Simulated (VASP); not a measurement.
Calculation: PBEsol GGA with spin-orbit coupling, VASP's PBE PAW potentials (set 64) (plane waves; VASP 6.6.1).

VASP ran on this input.

**POSCAR**
```
InAu3
4.837330
  1.0000000000   0.0000000000   0.0000000000
  0.0000000000   1.1946176920   0.0000000000
  0.0000000000   0.0000000000   1.0898222780
In Au
2 6
Cartesian
  0.5000000000   0.5973088460   0.3656026796
  0.0000000000   0.0000000000   0.7242195984
  0.0000000000   0.5973088460   0.7222034272
  0.5000000000   0.0000000000   0.3676188508
  0.0000000000   0.8942071810   0.1778807922
  0.0000000000   0.3004105110   0.1778807922
  0.5000000000   0.8977193570   0.9119414858
  0.5000000000   0.2968983350   0.9119414858
```

**INCAR**
```
! general
SYSTEM        = InAu3
PREC          = Accurate
ENCUT         = 300   ! plane-wave cut-off (eV)
LREAL         = F   ! projection in real space or not
LASPH         = T

! electronic loop
EDIFF         = 1E-6   ! SCF stop (eV)
NELM          = 100
ALGO          = Normal   ! blocked Davidson
LMAXMIX       = 6   ! l cut-off of mixed one-centre charges

! smearing
ISMEAR        = -1   ! Fermi-Dirac
SIGMA         = 0.1   ! width (eV)

! functional
GGA           = PS
GGA_COMPAT    = F

! spin
MAGMOM        = 24*0.0
LSORBIT       = T
LNONCOLLINEAR = T

! ions
ISIF          = 2   ! forces and stress, cell fixed

! output
LWAVE         = F
LCHARG        = F
LORBIT        = 11
```

**KPOINTS**
```
Regular mesh
0
gamma
  3 3 3
0 0 0
```

POTCAR, in this order: In_d Au (PBE.64 set). Program: vasp_ncl.

What VASP printed:

**OSZICAR**
```
       N       E                     dE             d eps       ncg     rms          rms(c)
DAV:   1     0.831044075944E+03    0.83104E+03   -0.29410E+04  1760   0.138E+03
DAV:   2     0.777566142054E+02   -0.75329E+03   -0.71917E+03  1848   0.401E+02
DAV:   3    -0.279333511460E+02   -0.10569E+03   -0.96765E+02  1844   0.158E+02
DAV:   4    -0.349599305520E+02   -0.70266E+01   -0.68142E+01  2184   0.395E+01
DAV:   5    -0.351999855340E+02   -0.24005E+00   -0.23914E+00  2336   0.728E+00    0.221E+01
DAV:   6    -0.325334325888E+02    0.26666E+01   -0.87560E+00  1866   0.159E+01    0.142E+01
DAV:   7    -0.324047960215E+02    0.12864E+00   -0.43333E-01  2464   0.413E+00    0.720E+00
DAV:   8    -0.323732735966E+02    0.31522E-01   -0.48919E-02  2504   0.167E+00    0.239E+00
DAV:   9    -0.323722763411E+02    0.99726E-03   -0.60054E-03  1994   0.776E-01    0.197E-01
DAV:  10    -0.323716943270E+02    0.58201E-03   -0.22415E-03  2520   0.482E-01    0.859E-02
DAV:  11    -0.323717064924E+02   -0.12165E-04   -0.21102E-04  2488   0.949E-02    0.433E-02
DAV:  12    -0.323717093004E+02   -0.28080E-05   -0.11064E-05  2368   0.289E-02    0.342E-02
DAV:  13    -0.323717112459E+02   -0.19456E-05   -0.11921E-06  1218   0.999E-03    0.124E-02
DAV:  14    -0.323717122988E+02   -0.10529E-05   -0.99119E-07  1150   0.864E-03    0.519E-03
DAV:  15    -0.323717123711E+02   -0.72312E-07   -0.27212E-07  1000   0.411E-03
   1 F= -.32371712E+02 E0= -.32333002E+02  d E =-.774215E-01  mag=    -0.0000    -0.0000    -0.0000
```

**OUTCAR**
```
------------------------ aborting loop because EDIFF is reached ----------------------------------------
  FORCE on cell =-STRESS in cart. coord.  units (eV):
  Direction    XX          YY          ZZ          XY          YZ          ZX
  --------------------------------------------------------------------------------------
  Total       -7.5252242     -4.3086909     -4.0366869      0.0000000      0.0000000      0.0000000
  in kB      -81.8141180    -46.8440195    -43.8867960      0.0000000      0.0000000      0.0000000
  external PRESSURE =     -57.5149779 kB  Pullay stress =       0.0000000 kB
  volume of cell :      147.37
      direct lattice vectors                 reciprocal lattice vectors
     4.837330000  0.000000000  0.000000000     0.206725611  0.000000000  0.000000000
     0.000000000  5.778760000  0.000000000     0.000000000  0.173047505  0.000000000
     0.000000000  0.000000000  5.271830000     0.000000000  0.000000000  0.189687452
 POSITION                                       TOTAL-FORCE (eV/Angst)
 -----------------------------------------------------------------------------------
      2.41866      2.88938      1.76854        -0.000000      0.000000     -0.013520
      0.00000      0.00000      3.50329        -0.000000      0.000000      0.013520
      0.00000      2.88938      3.49354        -0.000000      0.000000      0.016411
      2.41866      0.00000      1.77829        -0.000000      0.000000     -0.016411
      0.00000      4.32558      0.86047        -0.000000      0.004989     -0.044613
      0.00000      1.45318      0.86047        -0.000000     -0.004989     -0.044613
      2.41866      4.34256      4.41136        -0.000000     -0.004989      0.044613
      2.41866      1.43620      4.41136         0.000000      0.004989      0.044613
 -----------------------------------------------------------------------------------
    total drift:                                0.000000      0.000000      0.000000
  FREE ENERGIE OF THE ION-ELECTRON SYSTEM (eV)
  ---------------------------------------------------
  free  energy   TOTEN  =       -32.3717123711 eV

  energy  without entropy=      -32.2942908333  energy(sigma->0) =      -32.33300160

 total charge

# of ion       s       p       d       tot
------------------------------------------
    1        0.785   0.662   9.900  11.348
    2        0.785   0.662   9.900  11.348
    3        0.547   0.363   8.709   9.619
    4        0.547   0.363   8.709   9.619
    5        0.554   0.362   8.706   9.621
    6        0.554   0.362   8.706   9.621
    7        0.554   0.362   8.706   9.621
    8        0.554   0.362   8.706   9.621
--------------------------------------------------
tot          4.879   3.497  72.040  80.417

 magnetization (x)

# of ion       s       p       d       tot
------------------------------------------
    1        0.000   0.000   0.000   0.000
    2        0.000   0.000   0.000   0.000
    3        0.000   0.000   0.000   0.000
    4        0.000   0.000   0.000   0.000
    5        0.000   0.000  -0.000   0.000
    6       -0.000  -0.000   0.000  -0.000
    7        0.000   0.000  -0.000   0.000
    8       -0.000  -0.000   0.000  -0.000
--------------------------------------------------
tot          0.000  -0.000  -0.000  -0.000

 magnetization (y)

# of ion       s       p       d       tot
------------------------------------------
    1        0.000   0.000   0.000   0.000
    2        0.000   0.000   0.000   0.000
    3        0.000   0.000   0.000   0.000
    4        0.000   0.000   0.000   0.000
    5        0.000   0.000   0.000   0.000
    6        0.000  -0.000   0.000  -0.000
    7        0.000  -0.000   0.000  -0.000
    8        0.000  -0.000   0.000  -0.000
--------------------------------------------------
tot          0.000  -0.000   0.000   0.000

 magnetization (z)

# of ion       s       p       d       tot
------------------------------------------
    1        0.000   0.000   0.000   0.000
    2        0.000   0.000   0.000   0.000
    3        0.000   0.000   0.000   0.000
    4        0.000   0.000   0.000   0.000
    5        0.000   0.000   0.000   0.000
    6       -0.000   0.000   0.000   0.000
    7        0.000  -0.000   0.000  -0.000
    8        0.000   0.000  -0.000  -0.000
--------------------------------------------------
tot         -0.000   0.000   0.000   0.000

 Ion:    1  E_soc:     -0.0660586

 Ion:    2  E_soc:     -0.0660586

 Ion:    3  E_soc:     -0.5683461

 Ion:    4  E_soc:     -0.5683461

 Ion:    5  E_soc:     -0.5732427

 Ion:    6  E_soc:     -0.5732427

 Ion:    7  E_soc:     -0.5732427

 Ion:    8  E_soc:     -0.5732427
```
(Selected blocks of OUTCAR.)

At this cut-off the stress carries a Pulay error, which pulls relaxed volumes low.

The structure comes from a computed database's InAu3 entry (Pmmn); how it stands against other phases isn't given here. The cell was not relaxed at this level. The k-mesh is coarse (spacing up to 0.43 per Å, 2π included), so the numbers may not be converged in it. The run is one of a series of settings (GGA_COMPAT = .FALSE., LNONCOLLINEAR = .TRUE., LSORBIT = .TRUE., MAGMOM = 0.0 0.0 0.0 0.0 0.0 0.0 0.0 0.0 0.0 0.0 0.0 0.0 0.0 0.0 0.0 0.0 0.0 0.0 0.0 0.0 0.0 0.0 0.0 0.0, program vasp_ncl against the base run), some of them coarse on purpose.
